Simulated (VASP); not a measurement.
Calculation: PBE GGA, VASP's PBE PAW potentials (set 64) (plane waves; VASP).

A VASP calculation is set up with these files.

POSCAR:
```
BeTe(110) slab
1.0
  5.6686569874   0.0000000000   0.0000000000
  0.0000000000   4.0083456167   0.0000000000
  0.0000000000   0.0000000000  31.1363772234
Be Te
8 8
Cart
  5.3286519401   0.0000000000  22.1064933834
  2.9116609121   2.0041728083  20.6583601227
  0.0568996864   0.0000000000  18.5595504771
  2.8984873874   2.0041728083  16.5860691525
  0.0641588937   0.0000000000  14.5503080709
  2.8912281801   2.0041728083  12.5768267463
  0.0773324184   0.0000000000  10.4780171007
  2.4943234464   2.0041728083   9.0298838400
  1.4893548747   0.0000000000  20.5767766712
  4.2100437378   2.0041728083  22.7535033945
  1.4781525905   0.0000000000  16.5624501118
  4.3013768194   2.0041728083  18.5998075461
  1.4670483257   0.0000000000  12.5365696773
  4.3124810842   2.0041728083  14.5739271116
  1.3757152441   0.0000000000   8.3828738289
  4.3236833684   2.0041728083  10.5596005522
```

### INCAR
```
SYSTEM  =  BeTe(110) slab
PREC  =  Normal; ENCUT  =  400; LREAL  =  .FALSE.
LASPH  =  .TRUE.
EDIFF  =  1E-6; NELM  =  100; NELMIN  =  4
ALGO  =  Normal; LMAXMIX  =  4
ISMEAR  =  0; SIGMA  =  0.05
GGA  =  PE
LWAVE  =  .FALSE.; LCHARG  =  .FALSE.; LORBIT  =  11
LVHAR  =  .TRUE.
DIPOL  =  0.5 0.5 0.5
LDIPOL  =  .TRUE.; IDIPOL  =  3
```

KPOINTS:
```
K-points
0
Gamma
 4 5 1
```

POTCAR, in this order: Be Te (PBE.64 set). Program: vasp_std. Read from the step before: WAVECAR.

The run wrote:

**OUTCAR**
```
 ion  position               nearest neighbor table
   1  0.940  0.000  0.710-   9 2.38  10 2.38  10 2.38
   2  0.514  0.500  0.663-   9 2.46   9 2.46  10 2.46  12 2.48
   3  0.010  0.000  0.596-  11 2.45  12 2.46  12 2.46   9 2.47
   4  0.511  0.500  0.533-  12 2.45  11 2.46  11 2.46  14 2.46
   5  0.011  0.000  0.467-  13 2.45  14 2.46  14 2.46  11 2.46
   6  0.510  0.500  0.404-  14 2.45  13 2.46  13 2.46  16 2.47
   7  0.014  0.000  0.337-  16 2.46  16 2.46  15 2.46  13 2.48
   8  0.440  0.500  0.290-  16 2.38  15 2.38  15 2.38
   9  0.263  0.000  0.661-   1 2.38   2 2.46   2 2.46   3 2.47
  10  0.743  0.500  0.731-   1 2.38   1 2.38   2 2.46
  11  0.261  0.000  0.532-   3 2.45   4 2.46   4 2.46   5 2.46
  12  0.759  0.500  0.597-   4 2.45   3 2.46   3 2.46   2 2.48
  13  0.259  0.000  0.403-   5 2.45   6 2.46   6 2.46   7 2.48
  14  0.761  0.500  0.468-   6 2.45   5 2.46   5 2.46   4 2.46
  15  0.243  0.000  0.269-   8 2.38   8 2.38   7 2.46
  16  0.763  0.500  0.339-   8 2.38   7 2.46   7 2.46   6 2.47
  LATTYP: Found a simple orthorhombic cell.
 ALAT       =     4.0083456167
 B/A-ratio  =     1.4142136256
 C/A-ratio  =     7.7678873532
 Subroutine PRICEL returns:
 Original cell was already a primitive cell.
 Subroutine GETGRP returns: Found  4 space group operations
The static configuration has the point symmetry C_1h.
...
```

### OSZICAR
```
       N       E                     dE             d eps       ncg     rms          rms(c)
DAV:   1    -0.598037517425E+02   -0.59804E+02   -0.29959E-05   847   0.452E-02    0.129E-02
DAV:   2    -0.598037474243E+02    0.43182E-05   -0.12548E-05   824   0.230E-02    0.630E-03
DAV:   3    -0.598037463325E+02    0.10918E-05   -0.40296E-06   770   0.101E-02    0.559E-03
DAV:   4    -0.598037462506E+02    0.81978E-07   -0.21223E-06   707   0.624E-03
   1 F= -.59803746E+02 E0= -.59803746E+02  d E =-.246263E-14
```

### OUTCAR
```
------------------------ aborting loop because EDIFF is reached ----------------------------------------
  FORCE on cell =-STRESS in cart. coord.  units (eV):
  Direction    XX          YY          ZZ          XY          YZ          ZX
  --------------------------------------------------------------------------------------
  Total       -0.7243072     -1.3459828     -0.5204939      0.0000000      0.0000000      0.0000000
  in kB       -1.6402874     -3.0481524     -1.1787259      0.0000000      0.0000000      0.0000000
  external PRESSURE =      -1.9557219 kB  Pullay stress =       0.0000000 kB
  volume of cell :      707.48
      direct lattice vectors                 reciprocal lattice vectors
     5.668656987  0.000000000  0.000000000     0.176408628  0.000000000  0.000000000
     0.000000000  4.008345617  0.000000000     0.000000000  0.249479485  0.000000000
     0.000000000  0.000000000 31.136377223     0.000000000  0.000000000  0.032116774
 POSITION                                       TOTAL-FORCE (eV/Angst)
 -----------------------------------------------------------------------------------
      5.32865      0.00000     22.10649         0.007035      0.000000     -0.011733
      2.91166      2.00417     20.65836        -0.010252      0.000000     -0.016276
      0.05690      0.00000     18.55955         0.012047      0.000000      0.010523
      2.89849      2.00417     16.58607        -0.016472      0.000000     -0.017064
      0.06416      0.00000     14.55031        -0.016472      0.000000      0.017064
      2.89123      2.00417     12.57683         0.012047      0.000000     -0.010523
      0.07733      0.00000     10.47802        -0.010252      0.000000      0.016276
      2.49432      2.00417      9.02988         0.007035      0.000000      0.011733
      1.48935      0.00000     20.57678        -0.008946      0.000000     -0.005503
      4.21004      2.00417     22.75350         0.007816      0.000000     -0.011692
      1.47815      0.00000     16.56245        -0.004548      0.000000     -0.000105
      4.30138      2.00417     18.59981         0.013320      0.000000      0.006772
      1.46705      0.00000     12.53657         0.013320      0.000000     -0.006772
      4.31248      2.00417     14.57393        -0.004548      0.000000      0.000105
      1.37572      0.00000      8.38287         0.007816      0.000000      0.011692
      4.32368      2.00417     10.55960        -0.008946      0.000000      0.005503
 -----------------------------------------------------------------------------------
    total drift:                                0.000883      0.000000     -0.000005
  FREE ENERGIE OF THE ION-ELECTRON SYSTEM (eV)
  ---------------------------------------------------
  free  energy   TOTEN  =       -59.8037462506 eV

  energy  without entropy=      -59.8037462506  energy(sigma->0) =      -59.80374625

 total charge

# of ion       s       p       d       tot
------------------------------------------
    1        0.401   0.505   0.000   0.906
    2        0.366   0.539   0.000   0.905
    3        0.369   0.549   0.000   0.918
    4        0.370   0.552   0.000   0.922
    5        0.370   0.552   0.000   0.922
    6        0.369   0.549   0.000   0.918
    7        0.366   0.539   0.000   0.905
    8        0.401   0.505   0.000   0.906
    9        1.332   2.135   0.032   3.499
   10        1.350   2.102   0.024   3.476
   11        1.332   2.130   0.032   3.493
   12        1.332   2.126   0.031   3.489
   13        1.332   2.126   0.031   3.489
   14        1.332   2.130   0.032   3.493
   15        1.350   2.102   0.024   3.476
   16        1.332   2.135   0.032   3.499
--------------------------------------------------
tot         13.703  21.276   0.239  35.217
```
(Selected blocks of OUTCAR.)

The cell is a thin slab with vacuum, built from BeTe (zinc blende): (110) face.
